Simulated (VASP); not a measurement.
# SbAs (zincblende type) (F-43m) in VASP: single point with PBE

Aim: the single point of SbAs (zincblende type) with PBE.

All numbers are computed with VASP 6.6.1; they aren't measurements. Logs are shortened: lines on timing, memory, paths and dates and some standing lists are left out, and cuts for length are marked.

## (1) The cell of the first run

Symmetry: F-43m, No. 216, cubic system. Conventional cell: a = 6.550 Å, b = 6.550 Å, c = 6.550 Å, α = 90.00°, β = 90.00°, γ = 90.00°. As (site symmetry -43m) has 4 Sb at 2.84 Å within 3.7 Å. Sb (site symmetry -43m) has 4 As at 2.84 Å within 3.7 Å.

## (2) Single point, PBE

Contents of POSCAR:

```
SbAs
1.0
    0.0000000000      3.2749750557      3.2749750557
    3.2749750557      0.0000000000      3.2749750557
    3.2749750557      3.2749750557      0.0000000000
As Sb
1 1
Direct
    0.0000000000      0.0000000000      0.0000000000
    0.2500000000      0.2500000000      0.2500000000
```

Contents of INCAR.step1:

```
PREC     = Accurate       # precision mode
ENCUT    = 400            # plane-wave cutoff, eV
EDIFF    = 1E-6           # SCF threshold, eV
ISMEAR   = -1             # smearing method
SIGMA    = 0.05           # smearing width, eV
LREAL    = False          # projectors in reciprocal space
LASPH    = True           # aspherical terms in the spheres
NELM     = 120            # most SCF steps
ALGO     = Normal         # electronic algorithm
ISIF     = 2              # what is computed and relaxed
LWAVE    = False          # write WAVECAR
LCHARG   = True           # write CHGCAR
GGA      = PE             # functional
NBANDS   = 12             # bands
GGA_COMPAT= False        
NEDOS    = 2001           # points of the DOS
LORBIT   = 11             # projections on sites
```

Contents of KPOINTS.step1:

```
regular mesh
0
Gamma
  9 9 9
```

Contents of INCAR.step2:

```
PREC     = Accurate       # precision mode
ENCUT    = 400            # plane-wave cutoff, eV
EDIFF    = 1E-6           # SCF threshold, eV
ISMEAR   = -5             # smearing method
SIGMA    = 0.05           # smearing width, eV
LREAL    = False          # projectors in reciprocal space
LASPH    = True           # aspherical terms in the spheres
NELM     = 120            # most SCF steps
ALGO     = Normal         # electronic algorithm
ISIF     = 2              # what is computed and relaxed
LWAVE    = False          # write WAVECAR
LCHARG   = False          # write CHGCAR
GGA      = PE             # functional
LORBIT   = 11             # projections on sites
NBANDS   = 12             # bands
NEDOS    = 1001           # points of the DOS
ICHARG   = 11             # starting density
GGA_COMPAT= False
```

Contents of KPOINTS.step2:

```
regular mesh
0
Gamma
  14 14 14
```

Potentials or basis: VASP PAW PBE potentials, release 64 (As, Sb).

On the command line:

```bash
$ cat potpaw_PBE.64/As/POTCAR potpaw_PBE.64/Sb/POTCAR > POTCAR
$ cp INCAR.step1 INCAR
$ cp KPOINTS.step1 KPOINTS
$ mpirun -np 1 vasp_std > vasp.out
$ cp INCAR.step2 INCAR
$ cp KPOINTS.step2 KPOINTS
$ mpirun -np 1 vasp_std > vasp.out
```

OUTCAR:

```text
PREC = Accurate
   ENCUT = 400
   EDIFF = 1E-6
   ISMEAR = -5
   LREAL = False
   LASPH = True
   NELM = 120
   ISIF = 2
   GGA = PE
   LORBIT = 11
   ICHARG = 11

 ion  position               nearest neighbor table
   1  0.000  0.000  0.000-   2 2.84   2 2.84   2 2.84   2 2.84
   2  0.250  0.250  0.250-   1 2.84   1 2.84   1 2.84   1 2.84

  LATTYP: Found a face centered cubic cell.
 ALAT       =     6.5499501114

  Lattice vectors:

 A1 = (   0.0000000000,   3.2749750557,   3.2749750557)
 A2 = (   3.2749750557,   0.0000000000,   3.2749750557)
 A3 = (   3.2749750557,   3.2749750557,   0.0000000000)

Analysis of symmetry for initial positions (statically):
=====================================================================
 Subroutine PRICEL returns:
 Original cell was already a primitive cell.

 Routine SETGRP: Setting up the symmetry group for a
 face centered cubic supercell.

 Subroutine GETGRP returns: Found 24 space group operations
 (whereof 24 operations were pure point group operations)
 out of a pool of 48 trial point group operations.

The static configuration has the point symmetry T_d .

Analysis of symmetry for dynamics (positions and initial velocities):
=====================================================================
 Subroutine PRICEL returns:
 Original cell was already a primitive cell.

 Routine SETGRP: Setting up the symmetry group for a
 face centered cubic supercell.

 Subroutine GETGRP returns: Found 24 space group operations
 (whereof 24 operations were pure point group operations)
 out of a pool of 48 trial point group operations.

The dynamic configuration has the point symmetry T_d .

 Subroutine INISYM returns: Found 24 space group operations
 (whereof 24 operations are pure point group operations),
 and found     1 'primitive' translations

----------------------------------------------------------------------------------------

                                     Primitive cell

  volume of cell :      70.2512

  direct lattice vectors                    reciprocal lattice vectors
     0.000000000  3.274975056  3.274975056    -0.152672919  0.152672919  0.152672919
     3.274975056  0.000000000  3.274975056     0.152672919 -0.152672919  0.152672919
     3.274975056  3.274975056  0.000000000     0.152672919  0.152672919 -0.152672919

  length of vectors
     4.631514140  4.631514140  4.631514140     0.264437252  0.264437252  0.264437252

  position of ions in fractional coordinates (direct lattice)
     0.000000000  0.000000000  0.000000000
     0.250000000  0.250000000  0.250000000

  ion indices of the primitive-cell ions
   primitive index   ion index
                 1           1
                 2           2

----------------------------------------------------------------------------------------

 KPOINTS: regular mesh

Automatic generation of k-mesh.
 Grid dimensions read from file:
 generate k-points for:   14   14   14

 Generating k-lattice:

  Cartesian coordinates                     Fractional coordinates (reciprocal lattice)
    -0.010905208  0.010905208  0.010905208     0.071428571  0.000000000  0.000000000
     0.010905208 -0.010905208  0.010905208     0.000000000  0.071428571  0.000000000
     0.010905208  0.010905208 -0.010905208     0.000000000  0.000000000  0.071428571

  Length of vectors
     0.018888375  0.018888375  0.018888375

  Shift w.r.t. Gamma in fractional coordinates (k-lattice)
     0.000000000  0.000000000  0.000000000

 TETIRR: Found    389 inequivalent tetrahedra from    16464

 Subroutine IBZKPT returns following result:
 ===========================================

 Found    104 irreducible k-points:

 Following reciprocal coordinates:
            Coordinates               Weight
  0.000000  0.000000  0.000000      1.000000
  0.071429  0.000000  0.000000      8.000000
  0.142857  0.000000  0.000000      8.000000
  0.214286  0.000000  0.000000      8.000000
  0.285714  0.000000  0.000000      8.000000
  0.357143  0.000000  0.000000      8.000000
[... 16 lines left out ...]
  0.214286  0.142857  0.000000     24.000000
  0.285714  0.142857  0.000000     24.000000
 [... further k-points ...]
   k-points           NKPTS =    104   k-points in BZ     NKDIM =    104   number of bands    NBANDS=     12
   number of dos      NEDOS =   1001   number of ions     NIONS =      2
   total plane-waves  NPLWV =  27000
   dimension x,y,z NGX =    30 NGY =   30 NGZ =   30
   dimension x,y,z NGXF=    60 NGYF=   60 NGZF=   60
   ions per type =               1   1
   NGX,Y,Z   is equivalent  to a cutoff of  10.77, 10.77, 10.77 a.u.
   NGXF,Y,Z  is equivalent  to a cutoff of  21.54, 21.54, 21.54 a.u.
 SYSTEM =  unknown system
   PREC   = accura    normal or accurate (medium, high low for compatibility)
   ISTART =      0    job   : 0-new  1-cont  2-samecut
   ICHARG =     11    charge: 1-file 2-atom 10-const
   ISPIN  =      1    spin polarized calculation?
   LNONCOLLINEAR =      F non collinear calculations
   LSORBIT =      F    spin-orbit coupling
   LASPH  =      T    aspherical Exc in radial PAW
   ENCUT  =  400.0 eV  29.40 Ry    5.42 a.u.   7.55  7.55  7.55*2*pi/ulx,y,z
   NELM   =    120;   NELMIN=  2; NELMDL=  0     # of ELM steps
   EDIFF  = 0.1E-05   stopping-criterion for ELM
   LREAL  =      F    real-space projection
   EDIFFG = 0.1E-04   stopping-criterion for IOM
   NSW    =      0    number of steps for IOM
   IBRION =     -1    ionic relax: 0-MD 1-quasi-New 2-CG
   NFREE  =      0    steps in history (QN), initial steepest desc. (CG)
   ISIF   =      2    stress and relaxation
   ISYM   =      2    0-nonsym 1-usesym 2-fastsym
   POTIM  = 0.5000    time-step for ionic-motion
   TEBEG  =    0.0;   TEEND  =   0.0 temperature during run
   PSTRESS=    0.0 pullay stress
   NELECT =      10.0000    total number of electrons
   NUPDOWN=      -1.0000    fix difference up-down
   EMIN   =  10.00;   EMAX   =-10.00  energy-range for DOS
   EFERMI =   0.00;   METHOD = LEGACY
   ISMEAR =    -5;   SIGMA  =   0.05  broadening in eV -4-tet -1-fermi 0-gaus
   EFERMI_NEDOS =   21; number of points for ismear=-14 and -15
   IALGO  =     38    algorithm
   IMIX   =      4    mixing-type and parameters
     AMIX     =   0.40;   BMIX     =  1.00
     AMIX_MAG =   1.60;   BMIX_MAG =  1.00
  volume/ion in A,a.u.               =      35.13       237.04
  Fermi-wavevector in a.u.,A,eV,Ry     =   0.854785  1.615309  9.941195  0.730657
  Thomas-Fermi vector in A             =   1.971434
   LORBIT       =     11    0 simple, 1 ext, 2 COOP (PROOUT), +10 PAW based schemes
   GGA     = PE    functional components
   LHFCALC =     F    Hartree Fock is set to
   AEXX    =    0.0000 exact exchange contribution
   IVDW    =     0    specifies the selected vdW correction
   LEPSILON=     F    determine dielectric tensor
   LRPA    =     F    only Hartree local field effects (RPA)
 non-spin polarized calculation
 Fermi weights with tetrahedron method with Bloechl corrections
  energy-cutoff  :      400.00
  volume of cell :       70.25
 maximum number of plane-waves:      1299

 number of electron      10.0000002 magnetization

 Free energy of the ion-electron system (eV)
  ---------------------------------------------------
  ext. energy  EPLUGINS =         0.00000000
  ---------------------------------------------------
  free energy    TOTEN  =        -8.23242866 eV

  energy without entropy =       -8.23242866  energy(sigma->0) =       -8.23242866

 E-fermi :   3.5910     XC(G=0):  -8.2132

 val. band max:        3.5902734844   @ k =  -0.3571   0.3571   0.1429
 cond. band min:       3.7078421462   @ k =  -0.4286   0.4286   0.1429
 fundamental gap:      0.1175686618
 Fermi energy:         3.5909797127

 k-point     1 :       0.0000    0.0000    0.0000
  band No.  band energies     occupation
      1      -8.9515      2.00000
      2      -2.1149      2.00000
      3       1.6815      2.00000
      4       1.6815      2.00000
      5       1.6815      2.00000
      6       4.2507      0.00000
      7       4.2507      0.00000
      8       4.2507      0.00000
      9       8.0143      0.00000
     10      10.6719      0.00000
     11      10.6719      0.00000
     12      12.0262      0.00000

 k-point     2 :       0.0714    0.0000    0.0000
  band No.  band energies     occupation
      1      -8.9140      2.00000
      2      -2.2811      2.00000
      3       1.6210      2.00000
      4       1.6210      2.00000
      5       1.6975      2.00000
      6       4.3300      0.00000
      7       4.3388      0.00000
      8       4.3388      0.00000
      9       8.2224      0.00000
     10      10.4492      0.00000
     11      10.4492      0.00000
     12      11.8387      0.00000

 k-point     3 :       0.1429    0.0000    0.0000
  band No.  band energies     occupation
      1      -8.8035      2.00000
      2      -2.7127      2.00000
      3       1.4701      2.00000
      4       1.4701      2.00000
      5       1.6824      2.00000
      6       4.5622      0.00000
      7       4.5622      0.00000
      8       4.6221      0.00000
      9       8.7482      0.00000
     10      10.1268      0.00000
     11      10.1268      0.00000
     12      11.5141      0.00000
[... 286 lines left out ...]
 k-point    23 :       0.2143    0.1429    0.0000
  band No.  band energies     occupation
      1      -8.6192      2.00000
      2      -3.2646      2.00000
      3       0.9227      2.00000
      4       0.9607      2.00000
      5       2.5555      2.00000
      6       3.7684     -0.02622
      7       5.3744      0.00000
      8       5.4223      0.00000
      9       8.9141      0.00000
     10       9.5453      0.00000
     11      10.9104      0.00000
     12      12.3808      0.00000

 k-point    24 :       0.2857    0.1429    0.0000
  band No.  band energies     occupation
      1      -8.4248      2.00000
      2      -3.7672      2.00000
      3       0.6330      2.00000
      4       0.7951      2.00000
      5       2.5919      2.00000
      6       4.0154     -0.02834
      7       5.6586      0.00000
      8       5.8478      0.00000
      9       8.9073      0.00000
     10      10.0705      0.00000
     11      10.9132      0.00000
     12      12.2810      0.00000

 [... further k-points ...]
[... 5 lines left out ...]
  --------------------------------------------------------------------------------------
  -------------------------------------------------------------------------------------
  Total       -0.0671692     -0.0671692     -0.0671692     -0.0000000      0.0000000     -0.0000000
  in kB       -1.5318863     -1.5318863     -1.5318863     -0.0000000      0.0000000     -0.0000000
  external PRESSURE =      -1.5318863 kB  Pullay stress =       0.0000000 kB

 VOLUME and BASIS-vectors are now :
 -----------------------------------------------------------------------------
  energy-cutoff  :      400.00
  volume of cell :       70.25
      direct lattice vectors                 reciprocal lattice vectors
     0.000000000  3.274975056  3.274975056    -0.152672919  0.152672919  0.152672919
     3.274975056  0.000000000  3.274975056     0.152672919 -0.152672919  0.152672919
     3.274975056  3.274975056  0.000000000     0.152672919  0.152672919 -0.152672919

 POSITION                                       TOTAL-FORCE (eV/Angst)
 -----------------------------------------------------------------------------------
      0.00000      0.00000      0.00000         0.000000      0.000000      0.000000
      1.63749      1.63749      1.63749        -0.000000     -0.000000     -0.000000
 -----------------------------------------------------------------------------------
    total drift:                               -0.000000     -0.000000     -0.000000

  FREE ENERGIE OF THE ION-ELECTRON SYSTEM (eV)
  ---------------------------------------------------
  free  energy   TOTEN  =        -8.2324286564 eV

  energy  without entropy=       -8.2324286564  energy(sigma->0) =       -8.23242866

 total charge

# of ion       s       p       d       tot
------------------------------------------
    1        1.327   1.324   0.025   2.676
    2        1.251   1.064   0.030   2.346
--------------------------------------------------
tot          2.578   2.389   0.055   5.022
```

Run time: 80 s. Hardware: 1 thread of Intel Xeon 8259CL, shared host; peak memory 0.2 GiB.

Results:

```yaml
Valence_electrons_inside_the_program's_atomic_spheres: As 2.68; Sb 2.35
```

Levels at points of the mesh, in eV from the Fermi level:
| k point | band 3 | band 4 | band 5 | band 6 | band 7 | band 8 |
| --- | --- | --- | --- | --- | --- | --- |
| (0.00, 0.00, 0.00) | -1.91 | -1.91 | -1.91 | 0.66 | 0.66 | 0.66 |
| (0.50, 0.00, 0.00) | -2.73 | -2.73 | -2.43 | 1.75 | 1.75 | 4.15 |
| (0.50, 0.50, 0.00) | -3.66 | -3.66 | -0.63 | -0.42 | 4.53 | 4.53 |

Caveat: spin-orbit coupling is left out, which moves the levels of the heavy elements.
